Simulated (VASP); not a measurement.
Here is the system:

```
CELL_PARAMETERS angstrom
      0.00000     2.23929     2.32886
      2.23929     0.00000     2.32886
      2.23929     2.23929     0.00000
ATOMIC_POSITIONS crystal
  Ta 0.00000 0.00000 0.00000
  C  0.50000 0.50000 0.50000
```

The numbers are results of PBE GGA, VASP's PBE PAW potentials (set 64) (plane waves; VASP), not measurements. Settings: 600 eV cut-off, 14×14×14 Γ-centred mesh, first-order Methfessel-Paxton smearing of 0.10 eV, potentials Ta_pv C.

Unless said otherwise, spin-orbit coupling is left out, though it shifts the bands of the heavy elements here.

Q: Estimate the energy per atom (σ→0), pressure, band gap (on the k-mesh) with the smallest direct gap where there is one.

A: 
```
Item                                                         Value
------------------------  ----------------------------------------
band gap (on the k-mesh)  none (metal, semimetal or under 0.01 eV)
energy per atom (σ→0)                              -11.067 eV/atom
pressure                                                -10.82 GPa
```

The absolute energy has meaning only against runs of the same code, potentials and settings.

The compound is TaC in the rock salt structure. This cell was strained or had an atom moved on purpose. The electron count is odd and the run is not spin-polarised, which forces a metal.
